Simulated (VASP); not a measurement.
A cell of Ni$_{3}$Si (L1_2) near equilibrium:

```
CELL_PARAMETERS angstrom
      3.50357     0.00000     0.00000
      0.00000     3.50357     0.00000
      0.00000     0.00000     3.50357
ATOMIC_POSITIONS crystal
  Si 0.00000 0.00000 0.00000
  Ni 0.00000 0.50000 0.50000
  Ni 0.50000 0.00000 0.50000
  Ni 0.50000 0.50000 0.00000
```

All values below come from PBE GGA, VASP's PBE PAW potentials (set 64) (plane waves; VASP).

| run | ΔE (meV/atom) | σxx | σyy | σzz | largest shear component, with its sign (GPa) | largest force (eV/Å) |
|---|---|---|---|---|---|---|
| as it is | 0.0 | 0.47 | 0.47 | 0.47 | 0.00 | 0.000 |
| after one change | 1.9 | -4.08 | -1.81 | -1.81 | 0.00 | 0.000 |
Stress is in GPa, positive when the cell is compressed.

**Question.** What was changed between the two runs?
(A) atom 4 (Ni) moved by -0.025 Å along z
(B) atom 2 (Ni) moved by 0.050 Å along x
(C) uniaxial strain of +1.5 % along x
(D) biaxial strain of -4.0 % in the xz plane

**Answer.** C, uniaxial strain of +1.5 % along x

The compound is Ni3Si in the L1_2 structure. The run is not spin-polarised, so no magnetic state was tried.
